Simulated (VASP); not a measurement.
Output of a VASP run:

File OSZICAR:
```
       N       E                     dE             d eps       ncg     rms          rms(c)
DAV:   1     0.914330687251E+03    0.91433E+03   -0.32293E+04 15560   0.374E+03
DAV:   2     0.131175663070E+03   -0.78316E+03   -0.75255E+03 12104   0.953E+02
DAV:   3    -0.285857721140E+02   -0.15976E+03   -0.15475E+03 13680   0.246E+02
DAV:   4    -0.444178144004E+02   -0.15832E+02   -0.15601E+02 17888   0.777E+01
DAV:   5    -0.452077126971E+02   -0.78990E+00   -0.78774E+00 17336   0.151E+01    0.217E+01
DAV:   6    -0.437393531788E+02    0.14684E+01   -0.43405E+00 20168   0.221E+01    0.824E+00
DAV:   7    -0.436543187217E+02    0.85034E-01   -0.98692E-01 16136   0.647E+00    0.285E+00
DAV:   8    -0.436373194692E+02    0.16999E-01   -0.85867E-02 16480   0.409E+00    0.584E-01
DAV:   9    -0.436366704660E+02    0.64900E-03   -0.15216E-02 16056   0.133E+00    0.193E-01
DAV:  10    -0.436366923184E+02   -0.21852E-04   -0.22054E-03 16584   0.637E-01    0.510E-02
DAV:  11    -0.436366529714E+02    0.39347E-04   -0.22643E-04 16472   0.279E-01    0.224E-02
DAV:  12    -0.436366557121E+02   -0.27407E-05   -0.56376E-05 17168   0.729E-02    0.533E-03
DAV:  13    -0.436366580457E+02   -0.23336E-05   -0.54600E-06 16352   0.271E-02    0.348E-03
DAV:  14    -0.436366583616E+02   -0.31589E-06   -0.84598E-07 12360   0.104E-02    0.965E-04
DAV:  15    -0.436366583019E+02    0.59748E-07   -0.12926E-07  8920   0.435E-03
   1 F= -.43636658E+02 E0= -.43636658E+02  d E =0.000000E+00
```

**OUTCAR**
```
------------------------ aborting loop because EDIFF is reached ----------------------------------------
  FORCE on cell =-STRESS in cart. coord.  units (eV):
  Direction    XX          YY          ZZ          XY          YZ          ZX
  --------------------------------------------------------------------------------------
  Total        0.0254012      0.0909301     -0.0036800      0.0000000     -0.0000000      0.0000000
  in kB        0.3911423      1.4001924     -0.0566673      0.0000000     -0.0000000      0.0000000
  external PRESSURE =       0.5782225 kB  Pullay stress =       0.0000000 kB
  volume of cell :      104.05
      direct lattice vectors                 reciprocal lattice vectors
     1.878344935 -7.407589726  0.000000000     0.266191790 -0.067498339  0.000000000
     1.878344935  7.407589726  0.000000000     0.266191790  0.067498339  0.000000000
     0.000000000  0.000000000  3.738938707     0.000000000  0.000000000  0.267455575
  FREE ENERGIE OF THE ION-ELECTRON SYSTEM (eV)
  ---------------------------------------------------
  free  energy   TOTEN  =       -43.6366583019 eV

  energy  without entropy=      -43.6366583019  energy(sigma->0) =      -43.63665830

 total charge

# of ion       s       p       d       tot
------------------------------------------
    1        2.149   5.978   1.797   9.923
    2        2.149   5.978   1.797   9.923
    3        1.169   1.307  10.044  12.520
    4        1.169   1.307  10.044  12.520
    5        1.158   1.238  10.041  12.438
    6        1.158   1.238  10.041  12.438
--------------------------------------------------
tot          8.952  17.047  43.764  69.763

 Electric field gradients after diagonalization (V/A^2)
 (convention: |V_zz| > |V_xx| > |V_yy|)
----------------------------------------------------------------------
 ion       V_xx      V_yy      V_zz     asymmetry (V_yy - V_xx)/ V_zz
----------------------------------------------------------------------
   1       5.770     5.107   -10.877       0.061
   2       5.770     5.107   -10.877       0.061
   3     -95.322   -34.738   130.060       0.466
   4     -95.322   -34.738   130.060       0.466
   5      58.585    56.924  -115.509       0.014
   6      58.585    56.924  -115.509       0.014
```
(Selected blocks of OUTCAR.)

POSCAR:
```
ZrGe2
1
    1.8783449346    -7.4075897262    -0.0000000000
    1.8783449346     7.4075897262     0.0000000000
    0.0000000000    -0.0000000000     3.7389387069
Zr Ge
2 4
Direct
  0.1046987772   0.8953012228   0.2500000000
  0.8953012228   0.1046987772   0.7500000000
  0.4406829281   0.5593170719   0.2500000000
  0.5593170719   0.4406829281   0.7500000000
  0.2501075670   0.7498924330   0.7500000000
  0.7498924330   0.2501075670   0.2500000000
```

Task: Write an INCAR and KPOINTS that could have produced this output.

Result: Several could match; the one computed here: the input of the run itself, LDA (Ceperley-Alder, Perdew-Zunger), plane waves, VASP's LDA PAW potentials (set 64).

### KPOINTS
```
Automatic mesh
0
Gamma
9 9 9
0 0 0
```

INCAR:
```
! general
SYSTEM  = ZrGe2
PREC    = Accurate
ENCUT   = 400   ! plane-wave cut-off (eV)
LREAL   = F   ! projection in real space or not
LASPH   = T   ! aspherical one-centre terms

! electronic loop
EDIFF   = 1E-7   ! SCF stop (eV)
NELM    = 100   ! most electronic steps
ALGO    = Normal
LMAXMIX = 4   ! l cut-off of mixed one-centre charges

! smearing
ISMEAR  = -5

! ions
ISIF    = 2   ! forces and stress, cell fixed

! output
LWAVE   = F
LCHARG  = T
LORBIT  = 11   ! lm-projected
NEDOS   = 601   ! DOS grid

! other
LEFG    = T
```

POTCAR, in this order: Zr_sv Ge_d (LDA.64 set). Program: vasp_std.

For a metal the tetrahedron method with Blöchl corrections gives inexact stress and forces.

The structure comes from a computed database's ZrGe2 entry (Cmcm); how it stands against other phases isn't given here. It was relaxed first, which changed the volume by -5 %.
